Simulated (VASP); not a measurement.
VASP runs on ZnCu2GeS4 (space group I-42m) share one base input (PBEsol GGA, plane waves, VASP's PBE PAW potentials (set 64)) and change the settings named in each case.

**POSCAR**
```
ZnCu2GeS4
1
   -2.6100590000     2.6100590000     5.2471030000
    2.6100590000    -2.6100590000     5.2471030000
    2.6100590000     2.6100590000    -5.2471030000
Zn Cu Ge S
1 2 1 4
Direct
  0.0000000000   0.0000000000   0.0000000000
  0.2500000000   0.7500000000   0.5000000000
  0.7500000000   0.2500000000   0.5000000000
  0.5000000000   0.5000000000   0.0000000000
  0.8701200000   0.8701200000   0.4855400000
  0.1298800000   0.6154200000   0.0000000000
  0.3845800000   0.3845800000   0.5144600000
  0.6154200000   0.1298800000   0.0000000000
```

**KPOINTS**
```
Automatic mesh
0
Gamma
5 5 5
0 0 0
```

INCAR:
```
LMAXMIX = 4   ! l cut-off of mixed one-centre charges
PREC = Accurate
GGA = PS   ! PBEsol
LWAVE = F
LASPH = T   ! aspherical one-centre terms
ISIF = 2
LCHARG = F
SIGMA = 0.05
LREAL = F
SYSTEM = ZnCu2GeS4
EDIFF = 1E-6   ! SCF stop (eV)
ALGO = Normal   ! blocked Davidson
NELM = 100   ! most electronic steps
ISMEAR = -1
ENCUT = 300
```

POTCAR, in this order: Zn Cu Ge_d S (PBE.64 set). Program: vasp_std.

```csv
change,E (eV/atom),P (GPa),gap on the mesh (eV)
base run,-4.5569,0.86,0.58
"GGA removed, POTCAR Zn Cu Ge_d S (LDA.64 set)",-4.8921,-1.84,0.54
"GGA_COMPAT = .FALSE., LNONCOLLINEAR = .TRUE., LSORBIT = .TRUE., MAGMOM = 0.0 0.0 0.0 0.0 0.0 0.0 0.0 0.0 0.0 0.0 0.0 0.0 0.0 0.0 0.0 0.0 0.0 0.0 0.0 0.0 0.0 0.0 0.0 0.0, program vasp_ncl",-4.5602,0.83,0.56
KPOINTS 4×4×4 Γ-centred mesh,-4.5566,0.86,0.57
"LDAU = .TRUE., LDAUJ = 0 0 0 0, LDAUL = 2 -1 -1 -1, LDAUTYPE = 2, LDAUU = 4.0 0 0 0",…,…,…
```

Problem. Complete the blanks.

Solution. 
- LDAU = .TRUE., LDAUJ = 0 0 0 0, LDAUL = 2 -1 -1 -1, LDAUTYPE = 2, LDAUU = 4.0 0 0 0, E (eV/atom): -4.5188
- LDAU = .TRUE., LDAUJ = 0 0 0 0, LDAUL = 2 -1 -1 -1, LDAUTYPE = 2, LDAUU = 4.0 0 0 0, P (GPa): 0.36
- LDAU = .TRUE., LDAUJ = 0 0 0 0, LDAUL = 2 -1 -1 -1, LDAUTYPE = 2, LDAUU = 4.0 0 0 0, gap on the mesh (eV): 0.60

Energies of different potentials or functionals have different zeros.

The structure comes from a computed database's ZnCu2GeS4 entry; how it stands against other phases isn't given here. The cell was rescaled from that entry's and not relaxed at this level. At the 300 eV cutoff the pressures carry Pulay stress that can be as large as the values themselves, so read them for the shifts between rows, not as the cell's true pressure.
